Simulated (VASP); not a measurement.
Computed with LDA (Ceperley-Alder, Perdew-Zunger), VASP's LDA PAW potentials (set 64) (plane waves; VASP).

A VASP calculation is set up with these files.

POSCAR:
```
ZrN
1
    0.0000000000     2.2642074123     2.2642074123
    2.2642074123     0.0000000000     2.2642074123
    2.2642074123     2.2642074123     0.0000000000
Zr N
1 1
Direct
  0.0000000000   0.0000000000   0.0000000000
  0.5000000000   0.5000000000   0.5000000000
```

KPOINTS:
```
k-points along high-symmetry lines
15
Line-mode
Reciprocal
  0.000000   0.000000   0.000000 ! GAMMA
  0.500000   0.000000   0.500000 ! X

  0.500000   0.000000   0.500000 ! X
  0.625000   0.250000   0.625000 ! U

  0.375000   0.375000   0.750000 ! K
  0.000000   0.000000   0.000000 ! GAMMA

  0.000000   0.000000   0.000000 ! GAMMA
  0.500000   0.500000   0.500000 ! L

  0.500000   0.500000   0.500000 ! L
  0.500000   0.250000   0.750000 ! W

  0.500000   0.250000   0.750000 ! W
  0.500000   0.000000   0.500000 ! X
```

**INCAR**
```
SYSTEM = ZrN
PREC = Accurate
ENCUT = 520
EDIFF = 1E-7
NELM = 100
ALGO = Normal
LREAL = .FALSE.
LASPH = .TRUE.
ISMEAR = 0
SIGMA = 0.05
LMAXMIX = 4
LWAVE = .FALSE.
LCHARG = .FALSE.
LORBIT = 11
ICHARG = 11
```

POTCAR, in this order: Zr_sv N (LDA.64 set). Program: vasp_std. Read from the step before: CHGCAR.

Output of the run:

### OUTCAR
```
 ion  position               nearest neighbor table
   1  0.000  0.000  0.000-   2 2.26   2 2.26   2 2.26   2 2.26   2 2.26   2 2.26
   2  0.500  0.500  0.500-   1 2.26   1 2.26   1 2.26   1 2.26   1 2.26   1 2.26
  LATTYP: Found a face centered cubic cell.
 ALAT       =     4.5284148246
 Subroutine PRICEL returns:
 Original cell was already a primitive cell.
 Subroutine GETGRP returns: Found 48 space group operations
The static configuration has the point symmetry O_h .
The dynamic configuration has the point symmetry O_h .
 Subroutine INISYM returns: Found 48 space group operations
   k-points           NKPTS =     90   k-points in BZ     NKDIM =     90   number of bands    NBANDS=     12
   number of dos      NEDOS =    301   number of ions     NIONS =      2
   total plane-waves  NPLWV =  13824
   dimension x,y,z NGX =    24 NGY =   24 NGZ =   24
   dimension x,y,z NGXF=    48 NGYF=   48 NGZF=   48
   ions per type =               1   1
   PREC   = accura    normal or accurate (medium, high low for compatibility)
   ISTART =      0    job   : 0-new  1-cont  2-samecut
   ICHARG =     11    charge: 1-file 2-atom 10-const
   ISPIN  =      1    spin polarized calculation?
   LNONCOLLINEAR =      F non collinear calculations
   LSORBIT =      F    spin-orbit coupling
   INIWAV =      1    electr: 0-lowe 1-rand  2-diag
   ENCUT  =  520.0 eV  38.22 Ry    6.18 a.u.   5.95  5.95  5.95*2*pi/ulx,y,z
   NELM   =    100;   NELMIN=  2; NELMDL= -5     # of ELM steps
   EDIFF  = 0.1E-06   stopping-criterion for ELM
   LREAL  =      F    real-space projection
   NLSPLINE    = F    spline interpolate recip. space projectors
   LMAXMIX     =    4 max onsite mixed and CHGCAR
   VOSKOWN=      0    Vosko Wilk Nusair interpolation
   EDIFFG = 0.1E-05   stopping-criterion for IOM
   NSW    =      0    number of steps for IOM
   NBLOCK =      1;   KBLOCK =      1    inner block; outer block
   IBRION =     -1    ionic relax: 0-MD 1-quasi-New 2-CG
   NFREE  =      0    steps in history (QN), initial steepest desc. (CG)
   ISIF   =      2    stress and relaxation
   ISYM   =      2    0-nonsym 1-usesym 2-fastsym
   TEIN   =    0.0    initial temperature
   TEBEG  =    0.0;   TEEND  =   0.0 temperature during run
   SMASS  =  -3.00    Nose mass-parameter (am)
   PSTRESS=    0.0 pullay stress
   NELECT =      17.0000    total number of electrons
   EFERMI =   0.00;   METHOD = LEGACY
   ISMEAR =     0;   SIGMA  =   0.05  broadening in eV -4-tet -1-fermi 0-gaus
   IALGO  =     38    algorithm
   LDIAG  =      T    sub-space diagonalisation (order eigenvalues)
   IMIX   =      4    mixing-type and parameters
     AMIX     =   0.40;   BMIX     =  1.00
     AMIX_MAG =   1.60;   BMIX_MAG =  1.00
     AMIN     =   0.10
   GGA     = CA    functional components
   VOSKOWN =     0    Vosko Wilk Nusair interpolation
   LHFCALC =     F    Hartree Fock is set to
   LHFONE  =     F    Hartree Fock one center treatment
   AEXX    =    0.0000 exact exchange contribution
   IVDW    =     0    specifies the selected vdW correction
   LEPSILON=     F    determine dielectric tensor
   LRPA    =     F    only Hartree local field effects (RPA)
  energy-cutoff  :      520.00
  volume of cell :       23.22
      direct lattice vectors                 reciprocal lattice vectors
     0.000000000  2.264207412  2.264207412    -0.220827826  0.220827826  0.220827826
     2.264207412  0.000000000  2.264207412     0.220827826 -0.220827826  0.220827826
     2.264207412  2.264207412  0.000000000     0.220827826  0.220827826 -0.220827826
 k-point     1 :   0.0000 0.0000 0.0000  plane waves:     609
 k-point     2 :   0.0357 0.0000 0.0357  plane waves:     613
 k-point     3 :   0.0714 0.0000 0.0714  plane waves:     617
 k-point     4 :   0.1071 0.0000 0.1071  plane waves:     613
 k-point     5 :   0.1429 0.0000 0.1429  plane waves:     605
 k-point     6 :   0.1786 0.0000 0.1786  plane waves:     613
 k-point     7 :   0.2143 0.0000 0.2143  plane waves:     612
 k-point     8 :   0.2500 0.0000 0.2500  plane waves:     632
 k-point     9 :   0.2857 0.0000 0.2857  plane waves:     632
 k-point    10 :   0.3214 0.0000 0.3214  plane waves:     624
...
```

File OSZICAR:
```
       N       E                     dE             d eps       ncg     rms          rms(c)
DAV:   1     0.126231642761E+03    0.12623E+03   -0.97002E+03  2168   0.142E+03
DAV:   2    -0.136990366451E+02   -0.13993E+03   -0.13359E+03  2492   0.366E+02
DAV:   3    -0.200482574973E+02   -0.63492E+01   -0.61700E+01  3280   0.689E+01
DAV:   4    -0.202405103936E+02   -0.19225E+00   -0.19208E+00  2712   0.107E+01
DAV:   5    -0.202463690111E+02   -0.58586E-02   -0.58573E-02  3100   0.147E+00
DAV:   6    -0.202464565863E+02   -0.87575E-04   -0.87573E-04  2768   0.162E-01
DAV:   7    -0.202464581406E+02   -0.15542E-05   -0.15559E-05  3124   0.166E-02
DAV:   8    -0.202464581503E+02   -0.96923E-08   -0.85293E-08  1940   0.162E-03
   1 F= -.20246458E+02 E0= -.20244520E+02  d E =-.387689E-02
```

### OUTCAR
```
 val. band max:       11.7082122076   @ k =   0.0357   0.0000   0.0357

 cond. band min:      11.7732586502   @ k =   0.0000   0.0000   0.0000



 k-point     1 :       0.0000    0.0000    0.0000
  band No.  band energies     occupation
      1     -36.9518      2.00000
      2     -14.6758      2.00000
      3     -14.6758      2.00000
      4     -14.6758      2.00000
      5      -3.9616      2.00000
      6       9.5437      2.00000
      7       9.5437      2.00000
      8       9.5437      2.00000
      9      11.7733      0.90926
     10      11.7733      0.90926
     11      11.7733      0.90926
     12      13.8625      0.00000

 k-point     2 :       0.0357    0.0000    0.0357
  band No.  band energies     occupation
      1     -36.9489      2.00000
      2     -14.6946      2.00000
      3     -14.6811      2.00000
      4     -14.6811      2.00000
      5      -3.9225      2.00000
      6       9.2828      2.00000
      7       9.4827      2.00000
      8       9.4827      2.00000
      9      11.7082      1.91562
     10      11.8976      0.00028
     11      11.8976      0.00028
     12      13.8820      0.00000

 k-point     3 :       0.0714    0.0000    0.0714
  band No.  band energies     occupation
      1     -36.9406      2.00000
      2     -14.7489      2.00000
      3     -14.6967      2.00000
      4     -14.6967      2.00000
      5      -3.8106      2.00000
      6       8.6689      2.00000
      7       9.3363      2.00000
      8       9.3363      2.00000
      9      11.5240      2.00000
     10      12.2315      0.00000
     11      12.2315      0.00000
     12      13.9400      0.00000

 k-point     4 :       0.1071    0.0000    0.1071
  band No.  band energies     occupation
      1     -36.9272      2.00000
      2     -14.8331      2.00000
      3     -14.7219      2.00000
      4     -14.7219      2.00000
      5      -3.6421      2.00000
      6       7.9491      2.00000
      7       9.1671      2.00000
...
```

The density is held fixed in this step, so its total energy and stress have no physical meaning.

The compound is ZrN in the rock salt structure. It was relaxed first. The electron count is odd and the run is not spin-polarised, which forces a metal.
